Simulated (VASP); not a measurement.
These are PBE GGA, VASP's PBE PAW potentials (set 64) (plane waves; VASP) values and carry that method's errors.

VASP ran on this input.

POSCAR:
```
Pb
1.0
 -0.0502688129   2.5134406464   2.5134406464
  2.5134406464  -0.0502688129   2.5134406464
  2.4631718334   2.4631718334   0.0000000000
Pb
1
Direct
  1.0000000000   0.0000000000   0.0000000000
```

**INCAR**
```
! general
SYSTEM  = Pb
PREC    = Accurate
ENCUT   = 480
LREAL   = .FALSE.
LASPH   = .TRUE.

! electronic loop
EDIFF   = 1E-7
NELM    = 100
ALGO    = Normal
LMAXMIX = 4

! smearing
ISMEAR  = 1
SIGMA   = 0.1

! functional
GGA     = PE

! ions
ISIF    = 2

! output
LWAVE   = .FALSE.
LCHARG  = .FALSE.
```

KPOINTS:
```
Automatic mesh
0
Gamma
12 12 12
0 0 0
```

POTCAR, in this order: Pb_d (PBE.64 set). Program: vasp_std.

The run wrote:

### OSZICAR
```
       N       E                     dE             d eps       ncg     rms          rms(c)
DAV:   1     0.100364670401E+03    0.10036E+03   -0.70904E+03  6206   0.139E+03
DAV:   2     0.102640807599E+01   -0.99338E+02   -0.97434E+02  6298   0.318E+02
DAV:   3    -0.345265123601E+01   -0.44791E+01   -0.44523E+01  7265   0.793E+01
DAV:   4    -0.355834928369E+01   -0.10570E+00   -0.10565E+00  7396   0.136E+01
DAV:   5    -0.356282616072E+01   -0.44769E-02   -0.44767E-02  7799   0.248E+00    0.484E-01
DAV:   6    -0.355488993167E+01    0.79362E-02   -0.13996E-02  7613   0.220E+00    0.245E-01
DAV:   7    -0.355313528131E+01    0.17547E-02   -0.61569E-03  7342   0.139E+00    0.874E-02
DAV:   8    -0.355312546239E+01    0.98189E-05   -0.39179E-04  7173   0.375E-01    0.103E-02
DAV:   9    -0.355312242644E+01    0.30360E-05   -0.11910E-05  8057   0.648E-02    0.489E-03
DAV:  10    -0.355312192165E+01    0.50479E-06   -0.11848E-06  6682   0.116E-02    0.341E-04
DAV:  11    -0.355312193054E+01   -0.88896E-08   -0.42191E-08  3977   0.336E-03
   1 F= -.35531219E+01 E0= -.35532311E+01  d E =0.327606E-03
```

### OUTCAR
```
------------------------ aborting loop because EDIFF is reached ----------------------------------------
  FORCE on cell =-STRESS in cart. coord.  units (eV):
  Direction    XX          YY          ZZ          XY          YZ          ZX
  --------------------------------------------------------------------------------------
  Total        0.1260640      0.1260640      0.0655742     -0.0338340      0.0000000      0.0000000
  in kB        6.3626715      6.3626715      3.3096434     -1.7076622      0.0000000      0.0000000
  external PRESSURE =       5.3449955 kB  Pullay stress =       0.0000000 kB
  volume of cell :       31.74
      direct lattice vectors                 reciprocal lattice vectors
    -0.050268813  2.513440646  2.513440646    -0.195029900  0.195029900  0.198930498
     2.513440646 -0.050268813  2.513440646     0.195029900 -0.195029900  0.198930498
     2.463171833  2.463171833  0.000000000     0.202990304  0.202990304 -0.198930498
 POSITION                                       TOTAL-FORCE (eV/Angst)
 -----------------------------------------------------------------------------------
      0.00000      0.00000      0.00000        -0.000000      0.000000     -0.000000
 -----------------------------------------------------------------------------------
    total drift:                               -0.000000     -0.000000     -0.000000
  FREE ENERGIE OF THE ION-ELECTRON SYSTEM (eV)
  ---------------------------------------------------
  free  energy   TOTEN  =        -3.5531219305 eV

  energy  without entropy=       -3.5534495362  energy(sigma->0) =       -3.55323113
```
(Selected blocks of OUTCAR.)

The compound is Pb in the fcc structure. This cell was strained or had an atom moved on purpose.
